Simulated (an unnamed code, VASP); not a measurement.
# Cross-check of InP between VASP and the unnamed code, part 2 of 2

Aim: how closely do two programs agree when they are given the same cell, functional and k mesh? The cell is taken from a series of runs on this material, whose earlier steps may have relaxed, scaled, displaced or heated it; both programs get it as it stands.

VASP 6.6.1 and the unnamed code.

So far. Step 2 (VASP: single point, LDA, spin-orbit coupling): The run ends at a pressure of -0.07 GPa.

## Step 3: unnamed code: single point, LDA, spin-orbit coupling

Level of this step: the unnamed code beside VASP: Kohn-Sham DFT, plane waves, LDA, spin-orbit coupling (unnamed code).

The unnamed code runs on its PAW fully relativistic soft_1 files.

The same cell, functional (in two slightly different forms), mesh and smearing now go to the unnamed code, which takes its cutoff from its data sets.

input.yaml

```yaml
crystal:
  lattice:
    - [0.0, 5.8269020153, -5.8269020153]
    - [5.8269020153, 5.8269020153, 0.0]
    - [5.8269020153, 0.0, -5.8269020153]
  atoms:
    - { symbol: In, position: [0.0, 0.0, 0.0] }
    - { symbol: In, position: [0.0, 0.5, 0.0] }
    - { symbol: In, position: [0.5, 0.5, 0.0] }
    - { symbol: In, position: [0.5, 0.0, 0.0] }
    - { symbol: In, position: [0.0, 0.5, 0.5] }
    - { symbol: In, position: [0.0, 0.0, 0.5] }
    - { symbol: In, position: [0.5, 0.0, 0.5] }
    - { symbol: In, position: [0.5, 0.5, 0.5] }
    - { symbol: P, position: [0.875, 0.375, 0.875] }
    - { symbol: P, position: [0.875, 0.875, 0.875] }
    - { symbol: P, position: [0.375, 0.875, 0.875] }
    - { symbol: P, position: [0.375, 0.375, 0.875] }
    - { symbol: P, position: [0.875, 0.875, 0.375] }
    - { symbol: P, position: [0.875, 0.375, 0.375] }
    - { symbol: P, position: [0.375, 0.375, 0.375] }
    - { symbol: P, position: [0.375, 0.875, 0.375] }
kpoints:
  mp_grid: { grid: [4, 4, 4] }
  band_path:
    path:
      - [0.0, 0.0, 0.0]
      - [0.5, 0.0, 0.0]
      - [0.0, 0.5, 0.0]
      - [0.0, 0.0, 0.5]
      - [0.5, 0.5, 0.5]
    npoints: 1
hamiltonian:
  xc: lda
  pseudopotentials: { kind: paw_fr, paw: { folder: soft_1 }, xc_functional: pbe }
scf:
  occupations: { method: fermi_dirac, width: 0.02 }
  n_extra_bands: 18
magnetization:
  noncollinear: true
  spin_orbit: true
output:
  eigenvalues: true
```

On the command line:

```console
> dft run input.yaml --threads 4 --pin off --max-ram 17510MiB --backend cpu --events-out ev --progress --plain --runs-dir out
```

Numbers of over 12 decimals in the logs are rounded to 6 here.

The log of the run:

```text
scf.n_extra_bands = 18 over 144 filled bands (N_el = 144.0): the run solves 162 bands
Engine: dft, aarch64-unknown-linux-gnu
Pseudopotentials: kind: paw_fr
Pseudopotential: In, paw, valence charge 13, recommended cutoff 420 eV (normal), soft_1/In.paw
Pseudopotential: P, paw, valence charge 5, recommended cutoff 420 eV (normal), soft_1/P.paw
Functional definition: SPW92
  exchange = slater_x
  correlation = pw_c
non-collinear run that drives no moment, with spin-orbit: no starting moment large enough to seed its density (crystal.atoms[].spin), no starting occupations that ask for one, no magnetisation constraint and no magnetic field, so the semilocal B_xc is pinned to zero
Crystal: 16 atoms, lattice volume = 395.679 Å³
Basis set: ecut = 420 eV, 7799 PW (Γ)
Bands: 162, of which v1, the nominal top of the filled ones, is band 144 counted from 1 (143 counted from 0)
Symmetry: 192 space group operations + 192 with time reversal
Magnetic group: BNS 216.75 (UNI 1577), of the structure as read, at distance tolerance 7.3e-5 Å
k-points: 8 of 64 (time reversal used)
Projection manifold: j_resolved (fully-relativistic pseudo-atomic orbitals)
Non-local potential: In, projectors of the file, resolved by j, l = 0: 2, l = 1: 4, l = 2: 4, l = 3: 2
Non-local potential: P, projectors of the file, resolved by j, l = 0: 2, l = 1: 4, l = 2: 2
PAW form: soft (Blöchl's): semilocal exchange-correlation on the pseudo side does not see the compensation charge
PAW frozen core: In, regenerated for the run's functional, and the local potential with it (the file was generated under x = pbe(κ = 0.804, μ = 0.219515), c = pbe(β = 0.066725))
PAW frozen core: P, regenerated for the run's functional, and the local potential with it (the file was generated under x = pbe(κ = 0.804, μ = 0.219515), c = pbe(β = 0.066725))
PAW one-centre angular grid: In, 590 points (default); XC on 64 Gauss nodes
PAW one-centre angular grid: P, 110 points (default); XC on 64 Gauss nodes
Initial density: superposition of atomic densities (chi_scale 0.1, normalization cell, long waves kept (reshape's long-wave potential 0.00 eV rms))
Initial wavefunctions: pseudopotential atomic-orbital guess
Functional: x = slater, c = lda
SCF iter   1: F=—  HF=-49485.622826 eV  |F-HF|=—  |Δ(HF+E_count)|=         —  Δρ=3.31e-2  dr2=6.32e0  dr2_m=0.00e0 (ungated)  ethr=3.10e-3  |M|=0.00e0 ∫|m|=0.00e0 μB  |m|>n=0.0e0 m-floor=0.0e0 τ_xc=0.0e0  β_m=0.30  ⟨swp⟩=8.1  Hψ=6942  notcnv=0  defer=6
preconditioner: auto → Resta (q_TF=auto, 2.305 Å⁻¹)  ε∞=4.3  [insulator: Δε(μ)=0.875 eV  Ē_g=12.367 eV  σ=0.020 eV  W_gap=1.00  n_scr=64 (ndim 8)  ℏωp=22.4 eV  f_vac=0.000  D(μ)=0.00/eV (n_scr^D=0)  ε∞_Penn≈4.3]
spin=Noncollinear: Resta preconditioning applied to the charge; magnetization (m_x, m_y, m_z) channels mix plain (no charge-response kernel on spin).
SCF iter   2: F=—  HF=-49484.383254 eV  |F-HF|=—  |Δ(HF+E_count)|=    1.24e0  Δρ=2.33e-2  dr2=2.74e0  dr2_m=0.00e0 (ungated)  ethr=3.10e-3  |M|=0.00e0 ∫|m|=0.00e0 μB  |m|>n=0.0e0 m-floor=0.0e0 τ_xc=0.0e0  β_m=0.57  ⟨swp⟩=2.0  Hψ=1614  notcnv=0  defer=94
SCF iter   3: F=—  HF=-49483.601693 eV  |F-HF|=—  |Δ(HF+E_count)|=   7.82e-1  Δρ=5.02e-3  dr2=1.10e-1  dr2_m=0.00e0 (ungated)  ethr=1.90e-3  |M|=0.00e0 ∫|m|=0.00e0 μB  |m|>n=0.0e0 m-floor=0.0e0 τ_xc=0.0e0  β_m=0.73  ⟨swp⟩=2.8  Hψ=1774  notcnv=0  defer=94
SCF iter   4: F=—  HF=-49483.586113 eV  |F-HF|=—  |Δ(HF+E_count)|=   1.56e-2  Δρ=8.87e-4  dr2=4.41e-3  dr2_m=0.00e0 (ungated)  ethr=7.67e-5  |M|=0.00e0 ∫|m|=0.00e0 μB  |m|>n=0.0e0 m-floor=0.0e0 τ_xc=0.0e0  β_m=0.87  ⟨swp⟩=2.6  Hψ=1797  notcnv=0  defer=94
SCF iter   5: F=—  HF=-49483.587294 eV  |F-HF|=—  |Δ(HF+E_count)|=   1.18e-3  Δρ=2.36e-4  dr2=2.17e-4  dr2_m=0.00e0 (ungated)  ethr=3.06e-6  |M|=0.00e0 ∫|m|=0.00e0 μB  |m|>n=0.0e0 m-floor=0.0e0 τ_xc=0.0e0  β_m=0.93  ⟨swp⟩=2.8  Hψ=2350  notcnv=0  defer=94
SCF iter   6: F=—  HF=-49483.587376 eV  |F-HF|=—  |Δ(HF+E_count)|=   8.19e-5  Δρ=2.46e-5  dr2=1.33e-6  dr2_m=0.00e0 (ungated)  ethr=1.50e-7  |M|=0.00e0 ∫|m|=0.00e0 μB  |m|>n=0.0e0 m-floor=0.0e0 τ_xc=0.0e0  β_m=0.97  ⟨swp⟩=2.4  Hψ=1677  notcnv=0  defer=94
SCF iter   7: F=—  HF=-49483.587294 eV  |F-HF|=—  |Δ(HF+E_count)|=   8.22e-5  Δρ=7.16e-6  dr2=1.37e-7  dr2_m=0.00e0 (ungated)  ethr=6.94e-11  |M|=0.00e0 ∫|m|=0.00e0 μB  |m|>n=0.0e0 m-floor=0.0e0 τ_xc=0.0e0  β_m=0.92  ⟨swp⟩=13.6  Hψ=5794  notcnv=0
SCF iter   8: F=-49483.587294 eV  HF=-49483.587294 eV  |F-HF|=4.51e-10  |Δ(HF+E_count)|=   5.32e-8  Δρ=9.87e-7  dr2=5.16e-9  dr2_m=0.00e0 (ungated)  ethr=6.94e-11  |M|=0.00e0 ∫|m|=0.00e0 μB  |m|>n=0.0e0 m-floor=0.0e0 τ_xc=0.0e0  ⟨swp⟩=2.1  Hψ=2482  notcnv=0
SCF 1 converged in 8 iterations: F = -49483.587294 eV  dr2 = 5.16e-9
  greatest PAW one-centre occupation: 0.981 electrons in one spin orbital (limit 2), on the In atom at site 7 (counted from 0), in its partial waves of l = 2
NSCF: frozen V_eff on 5 k-points
SCF converged after 8 iterations
Magnetization: |M| = 0.0000 μB,  M = (+0.0000, +0.0000, +0.0000) μB
Absolute magnetization: 0.0000 μB (∫|m|)
  site 0: m = (+0.0000, +0.0000, +0.0000) μB, |m| = 0.0000 μB  (R = 1.04 Å)
  site 1: m = (+0.0000, +0.0000, +0.0000) μB, |m| = 0.0000 μB  (R = 1.04 Å)
  site 2: m = (+0.0000, +0.0000, +0.0000) μB, |m| = 0.0000 μB  (R = 1.04 Å)
  site 3: m = (+0.0000, +0.0000, +0.0000) μB, |m| = 0.0000 μB  (R = 1.04 Å)
  site 4: m = (+0.0000, +0.0000, +0.0000) μB, |m| = 0.0000 μB  (R = 1.04 Å)
  site 5: m = (+0.0000, +0.0000, +0.0000) μB, |m| = 0.0000 μB  (R = 1.04 Å)
  site 6: m = (+0.0000, +0.0000, +0.0000) μB, |m| = 0.0000 μB  (R = 1.04 Å)
  site 7: m = (+0.0000, +0.0000, +0.0000) μB, |m| = 0.0000 μB  (R = 1.04 Å)
  site 8: m = (+0.0000, +0.0000, +0.0000) μB, |m| = 0.0000 μB  (R = 1.04 Å)
  site 9: m = (+0.0000, +0.0000, +0.0000) μB, |m| = 0.0000 μB  (R = 1.04 Å)
  site 10: m = (+0.0000, +0.0000, +0.0000) μB, |m| = 0.0000 μB  (R = 1.04 Å)
  site 11: m = (+0.0000, +0.0000, +0.0000) μB, |m| = 0.0000 μB  (R = 1.04 Å)
  site 12: m = (+0.0000, +0.0000, +0.0000) μB, |m| = 0.0000 μB  (R = 1.04 Å)
  site 13: m = (+0.0000, +0.0000, +0.0000) μB, |m| = 0.0000 μB  (R = 1.04 Å)
  site 14: m = (+0.0000, +0.0000, +0.0000) μB, |m| = 0.0000 μB  (R = 1.04 Å)
  site 15: m = (+0.0000, +0.0000, +0.0000) μB, |m| = 0.0000 μB  (R = 1.04 Å)
Free energy (F): -49483.587294 eV
Harris-Foulkes:  -49483.587294 eV  (|F-HF|=4.51e-10)
Internal energy: -49483.587294 eV  (E = F + TS)
E sigma→0 (E₀):  -49483.587294 eV
Entropy (-TS):   -0.000000 eV (-0.000 meV/atom)
Fermi energy:    7.310996 eV
--- Per-component energies (eV) ---
  E_band       = -424.644258
  E_kinetic    = 2313.358230
  E_local      = -10600.528016  (includes V_loc(G=0)·N_el)
  E_nonlocal   = 2913.414818
  E_hartree    = 4233.741488
  E_xc         = -1713.111757
  E_vxc        = -1214.233516  (∫ρ·V_xc dr)
  E_paw        = -36810.915450  (= ΣΔE_a)
  E_vpaw       = -2304.133900  (= ΣTr[D̂ρ^β])
  E_aug_tail   = 0.000639  (compensation charges beyond the density's cutoff)
  E_ewald      = -9822.813217
  E_core_change = 3.265971  (= ΣΔE_core)
  E_smearing   = -0.000000  (= −TS)
  E_closure    = -0.000000  (closes the sum)
  Σ components = -49483.587294   (vs F -49483.587294, Δ=0.00e0)
--- Band table (eV; the first three rows and the last of 8) ---
  k-point 0: bands = [... 140 lower, 7.0318, 7.0318, 7.0318, 7.0318, 7.5763, 7.5763, 8.3479, 8.3479, ... 14 higher]
  k-point 1: bands = [... 140 lower, 6.7566, 6.7566, 6.8348, 6.8466, 8.4399, 8.4399, 8.5454, 8.5454, ... 14 higher]
  k-point 2: bands = [... 140 lower, 6.4537, 6.4537, 6.4684, 6.4684, 8.6524, 8.6524, 8.6524, 8.6524, ... 14 higher]
  k-point 7: bands = [... 140 lower, 5.9199, 5.9199, 5.9199, 5.9199, 10.1121, 10.1121, 10.1121, 10.1121, ... 14 higher]
```

Elapsed: 2.1 min, on 4 threads of Arm Neoverse V1, shared host; peak memory 4.4 GiB.

In the SCF lines HF is the Harris–Foulkes energy and dr2 the Hartree energy of the density residual, in eV; the loop may stop once dr2 is under the threshold and the program's other checks hold. Hψ counts applications of the Hamiltonian.

## Step 4: Side by side

Known differences besides the potentials themselves: spin-orbit coupling enters by fully relativistic files in the unnamed code and inside the spheres in VASP; the cutoff is 420 eV in the unnamed code and 400 eV in VASP; VASP's log shows a relativistic correction to its local exchange, the unnamed code's none. Total energies have different zeros and are not compared.

Compared:

| quantity | unnamed code | VASP | difference |
| --- | --- | --- | --- |
| gap on the k mesh (eV) | 0.545 | 0.573 | -0.029 |

A gap on the mesh is an upper bound, since the band edges may lie between its points.

## Step 5: Outcome

```yaml
difference_in_gap_on_the_k_mesh_single_point_lda_spin_orbit_coupling: -0.029 eV
```

In words: The difference in gap on the k mesh is -0.029 eV (single point, LDA, spin-orbit coupling), within the 0.08 eV picked in this series as the mark of a large difference. How closely two codes agree says nothing of how well the functional describes the real material.

[Lines on the potential files, build, host, timing and source positions are cut from VASP's logs without a mark.]

[Logs are printed without paths, hosts, clocks, repeated set-up lines and the standing remarks that a program may print on its own settings, such as how far it seeks lower states.]

[Hosts, paths, dates, database ids (printed as entryN), source tags and the programs' standing remarks are cut or masked in the printed files.]

[VASP runs that did not converge can be left out without a line of their own.]
